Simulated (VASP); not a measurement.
All values below come from PBEsol GGA, VASP's PBE PAW potentials (set 64) (plane waves; VASP).

VASP ran on this input.

POSCAR:
```
MoSe2
1
    1.6344069909    -2.8308763619     0.0000000000
    1.6344069909     2.8308763619     0.0000000000
    0.0000000000     0.0000000000    12.9360261486
Mo Se
2 4
Direct
  0.3333330000   0.6666670000   0.2500000000
  0.6666670000   0.3333330000   0.7500000000
  0.3333330000   0.6666670000   0.8789001634
  0.6666670000   0.3333330000   0.3789001634
  0.6666670000   0.3333330000   0.1210998366
  0.3333330000   0.6666670000   0.6210998366
```

### INCAR
```
LREAL = F   # projection in real space or not
GGA = PS
ENCUT = 400
SIGMA = 0.05
LCHARG = F
ISMEAR = 0   # Gaussian
LASPH = T
NELM = 100   # most electronic steps
ISIF = 3   # ions, shape and volume
PREC = Accurate
LMAXMIX = 4
NSW = 60
EDIFF = 1E-6   # SCF stop (eV)
ALGO = Normal   # blocked Davidson
IBRION = 2   # conjugate gradients
EDIFFG = -0.02   # ionic stop
LWAVE = F
SYSTEM = MoSe2
```

### KPOINTS
```
kpoints
0
gamma
  7 7 2
0 0 0
```

POTCAR, in this order: Mo_sv Se (PBE.64 set). Program: vasp_std.

Task: What will the output report for the number of irreducible k-points (NKPTS), number of bands (NBANDS), largest plane-wave count, number of space-group operations, FFT grid (NGX, NGY, NGZ)?

Result: 
```yaml
number of irreducible k-points (NKPTS): 16
number of bands (NBANDS): 31
largest_plane_wave_count: 2214
number_of_space_group_operations: 24
FFT grid (NGX, NGY, NGZ): 24 × 24 × 84
```

The compound is MoSe2 in the 2H layered structure. This run relaxes it. Symmetry was kept, so distortions that lower it aren't found. The start is the result of an earlier pass.
